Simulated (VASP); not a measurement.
# Be2N (I-42d) in VASP: notebook, part 2 of 2

VASP 6.6.1. Earlier steps stand in the parts before.

**3. Single point, PBE (species swapped into the SiO2 type (I-42d, No. 122))**

Input file INCAR:

```
SYSTEM = Be2N
PREC = Accurate ; ENCUT = 520
EDIFF = 1E-7 ; ISMEAR = 0
SIGMA = 0.1 ; LREAL = .FALSE.
LASPH = .TRUE. ; NELM = 100
ALGO = Normal ; ISIF = 2
LWAVE = .FALSE. ; LCHARG = .TRUE.
GGA = PE ; LELF = .TRUE.
LVHAR = .TRUE. ; NBANDS = 18
```

Input file KPOINTS:

```
regular mesh
0
G
  6 6 6
  0 0 0
```

Input file POSCAR:

```
Be2N
1.0
   -2.0161944800      2.0161944800      4.0926108198
    2.0161944800     -2.0161944800      4.0926108198
    2.0161944800      2.0161944800     -4.0926108198
Be N
4 2
Direct
    1.0498454528      0.6250000000      0.9248454528
    0.3750000000      0.2998454528      0.4248454528
    0.7001545472      0.1250000000      0.0751545472
    0.8750000000     -0.0498454528      0.5751545472
    0.0000000000      0.0000000000      0.0000000000
    0.7500000000      0.2500000000      0.5000000000
```

Potentials or basis: VASP PAW PBE potentials, release 64 (Be, N).

Started as:

```console
$ cat potpaw_PBE.64/Be/POTCAR potpaw_PBE.64/N/POTCAR > POTCAR
$ mpirun -np 1 vasp_std > vasp.out
```

OUTCAR:

```text
SYSTEM = Be2N
   PREC = Accurate
   ENCUT = 520
   EDIFF = 1E-7
   ISMEAR = 0
   LREAL = .FALSE.
   LASPH = .TRUE.
   NELM = 100
   ISIF = 2
   GGA = PE

 ion  position               nearest neighbor table
   1  0.050  0.625  0.925-   5 1.60   6 1.60
   2  0.375  0.300  0.425-   5 1.60   6 1.60
   3  0.700  0.125  0.075-   5 1.60   6 1.60
   4  0.875  0.950  0.575-   5 1.60   6 1.60
   5  0.000  0.000  0.000-   1 1.60   2 1.60   3 1.60   4 1.60
   6  0.750  0.250  0.500-   1 1.60   2 1.60   3 1.60   4 1.60

  LATTYP: Found a body centered tetragonal cell.
 ALAT       =     4.0323889600
 C/A-ratio  =     2.0298690728

  Lattice vectors:

 A1 = (  -2.0161944800,   2.0161944800,   4.0926108198)
 A2 = (   2.0161944800,  -2.0161944800,   4.0926108198)
 A3 = (   2.0161944800,   2.0161944800,  -4.0926108198)

Analysis of symmetry for initial positions (statically):
=====================================================================
 Subroutine PRICEL returns:
 Original cell was already a primitive cell.

 Routine SETGRP: Setting up the symmetry group for a
 body centered tetragonal supercell.

 Subroutine GETGRP returns: Found  8 space group operations
 (whereof  4 operations were pure point group operations)
 out of a pool of 16 trial point group operations.

The static configuration has the point symmetry S_4 .
 The point group associated with its full space group is D_2d.

Analysis of symmetry for dynamics (positions and initial velocities):
=====================================================================
 Subroutine PRICEL returns:
 Original cell was already a primitive cell.

 Routine SETGRP: Setting up the symmetry group for a
 body centered tetragonal supercell.

 Subroutine GETGRP returns: Found  8 space group operations
 (whereof  4 operations were pure point group operations)
 out of a pool of 16 trial point group operations.

[... 126 lines left out ...]
   IALGO  =     38    algorithm
   IMIX   =      4    mixing-type and parameters
     AMIX     =   0.40;   BMIX     =  1.00
     AMIX_MAG =   1.60;   BMIX_MAG =  1.00
  volume/ion in A,a.u.               =      11.09        74.85
  Fermi-wavevector in a.u.,A,eV,Ry     =   1.058743  2.000734 15.251272  1.120937
  Thomas-Fermi vector in A             =   2.194063
   LORBIT       =      0    0 simple, 1 ext, 2 COOP (PROOUT), +10 PAW based schemes
   GGA     = PE    functional components
   LHFCALC =     F    Hartree Fock is set to
   AEXX    =    0.0000 exact exchange contribution
   IVDW    =     0    specifies the selected vdW correction
   LEPSILON=     F    determine dielectric tensor
   LRPA    =     F    only Hartree local field effects (RPA)
 non-spin polarized calculation
 Gauss-broadening in eV      SIGMA  =   0.10
  energy-cutoff  :      520.00
  volume of cell :       66.55
 maximum number of plane-waves:      1811
 NGX is ok and might be reduce to    40
   NGX = 19   NGY = 19   NGZ = 19

 number of electron      17.9999998 magnetization

 Free energy of the ion-electron system (eV)
  ---------------------------------------------------
  ext. energy  EPLUGINS =         0.00000000
  ---------------------------------------------------
  free energy    TOTEN  =       -33.22959359 eV

  energy without entropy =      -33.21485604  energy(sigma->0) =      -33.22222482

 E-fermi :   3.8072     XC(G=0):  -9.2080

 val. band max:        3.7765856539   @ k =   0.5000   0.3333  -0.0000
 cond. band min:       3.8309808184   @ k =   0.5000   0.5000   0.1667
 fundamental gap:      0.0543951645
 Fermi energy:         3.8071635273

 k-point     1 :       0.0000    0.0000    0.0000
  band No.  band energies     occupation
      1     -12.4924      2.00000
      2     -11.2449      2.00000
      3      -2.3396      2.00000
      4      -1.3899      2.00000
      5      -1.3899      2.00000
      6      -1.0027      2.00000
[... 481 lines left out ...]
      5      -1.3265      2.00000
      6      -0.8095      2.00000
[... 10 lines left out ...]
     17      11.4042      0.00000
     18      13.2802      0.00000

 [... further k-points ...]
[... 5 lines left out ...]
  --------------------------------------------------------------------------------------
  -------------------------------------------------------------------------------------
  Total        0.0361959      0.0361959      0.1253701      0.0000000      0.0000000      0.0000000
  in kB        0.8714544      0.8714544      3.0184180      0.0000000      0.0000000      0.0000000
  external PRESSURE =       1.5871089 kB  Pullay stress =       0.0000000 kB

 VOLUME and BASIS-vectors are now :
 -----------------------------------------------------------------------------
  energy-cutoff  :      520.00
  volume of cell :       66.55
      direct lattice vectors                 reciprocal lattice vectors
    -2.016194480  2.016194480  4.092610820     0.000000000  0.247991950  0.122171402
     2.016194480 -2.016194480  4.092610820     0.247991950  0.000000000  0.122171402
     2.016194480  2.016194480 -4.092610820     0.247991950  0.247991950  0.000000000

 POSITION                                       TOTAL-FORCE (eV/Angst)
 -----------------------------------------------------------------------------------
      3.02429      0.70504     -1.02315         0.000000      0.016259      0.000000
      0.70504      1.00810      1.02315         0.016259      0.000000      0.000000
     -1.00810      1.31115      3.06946        -0.000000     -0.016259     -0.000000
      1.31115      1.00810      5.11576        -0.016259     -0.000000     -0.000000
      0.00000      0.00000      0.00000        -0.000000      0.000000      0.000000
     -0.00000      2.01619      2.04631        -0.000000      0.000000      0.000000
 -----------------------------------------------------------------------------------
    total drift:                               -0.000001     -0.000001     -0.000001

  FREE ENERGIE OF THE ION-ELECTRON SYSTEM (eV)
  ---------------------------------------------------
  free  energy   TOTEN  =       -33.2295935922 eV

  energy  without entropy=      -33.2148560443  energy(sigma->0) =      -33.22222482
```

OSZICAR:

```text
N       E                     dE             d eps       ncg     rms          rms(c)
DAV:   1     0.479510421918E+02    0.47951E+02   -0.76787E+03  1080   0.865E+02
DAV:   2    -0.343492556798E+02   -0.82300E+02   -0.75956E+02  1442   0.184E+02
DAV:   3    -0.407078832310E+02   -0.63586E+01   -0.63117E+01  1486   0.524E+01
DAV:   4    -0.407833536461E+02   -0.75470E-01   -0.75429E-01  1302   0.672E+00
DAV:   5    -0.407843001910E+02   -0.94654E-03   -0.94646E-03  1404   0.676E-01    0.137E+01
DAV:   6    -0.334832538077E+02    0.73010E+01   -0.22628E+01  1260   0.275E+01    0.480E+00
DAV:   7    -0.333428228019E+02    0.14043E+00   -0.75057E-01  1184   0.529E+00    0.320E+00
DAV:   8    -0.332371726806E+02    0.10565E+00   -0.35193E-01  1190   0.376E+00    0.915E-01
DAV:   9    -0.332299355745E+02    0.72371E-02   -0.17803E-02  1326   0.885E-01    0.433E-01
DAV:  10    -0.332297015891E+02    0.23399E-03   -0.28919E-03  1252   0.303E-01    0.744E-02
DAV:  11    -0.332295953070E+02    0.10628E-03   -0.51105E-04  1290   0.123E-01    0.474E-02
DAV:  12    -0.332295982841E+02   -0.29771E-05   -0.37120E-05  1182   0.433E-02    0.441E-02
DAV:  13    -0.332295945336E+02    0.37505E-05   -0.39277E-05  1280   0.392E-02    0.108E-02
DAV:  14    -0.332295934163E+02    0.11172E-05   -0.44894E-06  1218   0.149E-02    0.301E-03
DAV:  15    -0.332295935315E+02   -0.11520E-06   -0.25028E-07  1120   0.379E-03    0.120E-03
DAV:  16    -0.332295935922E+02   -0.60736E-07   -0.80873E-08   610   0.172E-03
   1 F= -.33229594E+02 E0= -.33222225E+02  d E =-.147375E-01
```

Run time: 37 s. Hardware: 1 thread of Intel Xeon Platinum 8559C (Emerald Rapids), shared host; peak memory 0.23 GiB.

What came out:

| Property | Result |
| --- | --- |
| Free energy | -33.2296 eV |
| Pressure | 0.2 GPa |
| Largest force | 0.016 eV/Å |
| Band gap on the k mesh | none (metal or under the smearing width) |

Forces on the atoms (eV/Å):
```
Be   0.000  0.016  0.000
Be   0.016  0.000  0.000
Be   0.000 -0.016  0.000
Be  -0.016  0.000  0.000
N    0.000  0.000  0.000
N    0.000  0.000  0.000
```

Stress tensor (GPa, compression positive):
```
0.09 0.00 0.00
0.00 0.09 0.00
0.00 0.00 0.30
```

Levels at points of the mesh, in eV from the Fermi level:
```csv
k point,band 5,band 6,band 7,band 8,band 9,band 10,band 11,band 12,band 13,band 14
"(0.00, 0.00, 0.00)",-5.20,-4.81,-3.84,-3.84,-2.85,0.12,2.00,4.56,5.24,5.24
"(0.50, 0.00, 0.00)",-5.07,-4.34,-4.15,-3.95,0.10,0.30,1.83,4.00,4.67,5.54
"(0.50, 0.50, 0.00)",-5.58,-5.58,-3.75,-3.75,-0.15,-0.15,3.93,3.93,5.07,5.07
"(0.50, 0.50, 0.50)",-5.06,-5.06,-3.99,-3.99,-1.31,-1.31,4.41,4.41,5.30,5.30
```

Caveat: the k mesh is coarse (spacing up to 0.37 Å⁻¹), so the values aren't converged.

**4. Relaxation of cell and atoms, PBE (species swapped into the SiO2 type (I-42d, No. 122))**

Input file INCAR:

```
PREC = Accurate
ENCUT = 600
EDIFF = 1E-7
ISMEAR = 0
SIGMA = 0.1
LREAL = F
LASPH = T
NELM = 100
ALGO = Fast
ISIF = 3
LWAVE = F
LCHARG = F
GGA = PE
IBRION = 2
NSW = 90
EDIFFG = -0.04
```

Input file KPOINTS:

```
Automatic mesh
0
Gamma
  6 6 6
```

Input file POSCAR:

```
Be2N
1.0
   -2.1506773800      2.1506773800      3.3917298900
    2.1506773800     -2.1506773800      3.3917298900
    2.1506773800      2.1506773800     -3.3917298900
Be N
4 2
Direct
    0.9983800100      0.6250000000      0.8733800100
    0.3750000000      0.2483800100      0.3733800100
    0.7516199900      0.1250000000      0.1266199900
    0.8750000000      0.0016199900      0.6266199900
    0.0000000000      0.0000000000      0.0000000000
    0.7500000000      0.2500000000      0.5000000000
```

Started as:

```console
$ cat potpaw_PBE.64/Be/POTCAR potpaw_PBE.64/N/POTCAR > POTCAR
$ mpirun -np 1 vasp_std > vasp.out
```

It took 4.4 min on 1 thread of Intel Xeon Platinum 8559C (Emerald Rapids), shared host; peak memory 0.21 GiB.

Results (log left out):

```
Free energy                            : -33.2252 eV
Relaxed volume                         : 11.18 Å³/atom
Relaxed cell                           : a = 4.974 Å, b = 4.974 Å, c = 4.974 Å, α = 131.75°, β = 131.75°, γ = 70.63°
Space group after relaxing (to 0.05 Å) : I-42d (No. 122)
Energy gained by relaxing              : 270.5 meV/atom
Ionic steps                            : 20
Pressure after relaxing                : 0.1 GPa
Largest force after relaxing           : 0.014 eV/Å
Band gap on the k mesh                 : none (metal or under the smearing width)
```

Forces on the atoms (eV/Å):
```
Be   0.000  0.014  0.000
Be   0.014  0.000  0.000
Be   0.000 -0.014  0.000
Be  -0.014  0.000  0.000
N    0.000  0.000  0.000
N    0.000  0.000  0.000
```

Stress tensor (GPa, compression positive):
```
0.02 0.00 0.00
0.00 0.02 0.00
0.00 0.00 0.40
```

Step by step:
```tsv
step	energy change (eV)	largest force (eV/Å)	pressure (GPa)	volume (Å³)
1	0.0000	2.3633	33.06	62.75
2	-1.0464	1.0543	-11.41	84.46
3	-1.4856	0.0007	-0.43	75.72
4	-1.4857	0.0384	0.03	75.44
5	-1.4958	0.0481	0.03	75.37
6	-1.5230	0.0765	0.00	75.10
7	-1.5610	0.1468	-0.16	74.43
8	-1.5231	0.3716	-0.87	72.54
9	-1.5676	0.2009	-0.24	74.02
10	-1.5839	0.0611	-1.42	73.37
11	-1.5888	0.0753	-2.56	72.75
12	-1.5938	0.0753	-2.38	72.26
13	-1.6063	0.0750	-1.85	70.81
14	-1.6197	0.0739	-0.61	67.95
15	-1.6205	0.0735	-0.29	67.20
16	-1.6205	0.0739	-0.21	67.05
17	-1.6215	0.0440	0.00	67.01
18	-1.6223	0.0060	0.35	66.94
19	-1.6224	0.0195	0.44	66.92
20	-1.6231	0.0144	0.14	67.10
```

Final structure:
```
CELL_PARAMETERS angstrom
-2.03309 2.03309 4.05844
2.03309 -2.03309 4.05844
2.03309 2.03309 -4.05844
ATOMIC_POSITIONS crystal
Be 0.04753 0.62500 0.92253
Be 0.37500 0.29753 0.42253
Be 0.70247 0.12500 0.07747
Be 0.87500 0.95247 0.57747
N 0.00000 0.00000 0.00000
N 0.75000 0.25000 0.50000
```

Levels at points of the mesh, in eV from the Fermi level:
```tsv
k point	band 7	band 8	band 9	band 10	band 11	band 12
(0.00, 0.00, 0.00)	-3.88	-3.88	-2.84	0.21	2.06	4.60
(0.50, 0.00, 0.00)	-4.17	-3.99	0.09	0.30	1.81	3.89
(0.50, 0.50, 0.00)	-3.74	-3.74	-0.12	-0.12	3.90	3.90
(0.50, 0.50, 0.50)	-4.03	-4.03	-1.26	-1.26	4.45	4.45
```

**5. Single point, PBE (species swapped into the SiO2 type (I-42d, No. 122))**

Input file INCAR:

```
SYSTEM = Be2N
ALGO = Fast
EDIFF = 1E-6
ENCUT = 520
GGA = PE
ISIF = 2
ISMEAR = 0
LASPH = .True.
LCHARG = .False.
LREAL = .False.
LWAVE = .False.
NBANDS = 18
NELM = 100
PREC = Accurate
SIGMA = 0.1
```

Input file KPOINTS:

```
k-points
0
Gamma
  6 6 6
  0 0 0
```

POSCAR is that of step 4.

Started as:

```console
$ cat potpaw_PBE.64/Be/POTCAR potpaw_PBE.64/N/POTCAR > POTCAR
$ mpirun -np 1 vasp_std > vasp.out
```

Wall time 26 s (1 thread of Intel Xeon Platinum 8559C (Emerald Rapids), shared host); peak memory 0.2 GiB.

The run converged. Its results:

- Free energy: -31.6003 eV
- Pressure: 33.1 GPa
- Largest force: 2.363 eV/Å
- Band gap on the k mesh: none (metal or under the smearing width)

Forces in eV/Å, atoms in the order of the input:
```
Be   0.000  2.363  0.000
Be   2.363  0.000  0.000
Be   0.000 -2.363  0.000
Be  -2.363  0.000  0.000
N    0.000  0.000  0.000
N    0.000  0.000  0.000
```

Stress tensor (GPa, compression positive):
```
31.73  0.00  0.00
 0.00 31.73  0.00
 0.00  0.00 35.85
```

Levels at points of the mesh, in eV from the Fermi level:
| k point | band 7 | band 8 | band 9 | band 10 | band 11 | band 12 |
| --- | --- | --- | --- | --- | --- | --- |
| (0.00, 0.00, 0.00) | -5.10 | -5.10 | -2.66 | 1.45 | 2.99 | 4.67 |
| (0.50, 0.00, 0.00) | -5.42 | -5.34 | 0.12 | 0.56 | 1.64 | 2.57 |
| (0.50, 0.50, 0.00) | -4.92 | -4.92 | 0.08 | 0.08 | 3.97 | 3.97 |
| (0.50, 0.50, 0.50) | -5.54 | -5.54 | -0.74 | -0.74 | 4.39 | 4.39 |

Caveat: the pressure on the cell as given is tens of GPa; forces of over 1 eV/Å show positions far from the minimum, so gaps and moduli don't describe the material at rest.

**6. Summary**

```tsv
task	cell	k mesh	cutoff (eV)	mesh quality	gap on the mesh (eV)	pressure (GPa)	largest force (eV/Å)
single point	species swapped into the SiO2 type (I-42d, No. 122)	14 × 14 × 14	520	not flagged	none	0.1	0.01
single point	species swapped into the SiO2 type (I-42d, No. 122)	6 × 6 × 6	520	coarse	none	0.2	0.02
relaxation of cell and atoms	relaxed from: species swapped into the SiO2 type (I-42d, No. 122)	6 × 6 × 6	600	not flagged	none	0.1	0.01
single point	species swapped into the SiO2 type (I-42d, No. 122)	6 × 6 × 6	520	not flagged	none	33.1	2.36
```

Alike in all rows: level PBE; potentials or basis VASP PAW PBE potentials, release 64 (Be, N); no spin polarisation; smearing gaussian 0.1 eV.

Caveats: some runs use coarse meshes; the pressure on the cell as given is tens of GPa (some runs); forces of over 1 eV/Å show positions far from the minimum, so gaps and moduli don't describe the material at rest (some runs).

Total energies depend on the potentials used, so only differences within one code and one set of settings carry meaning.
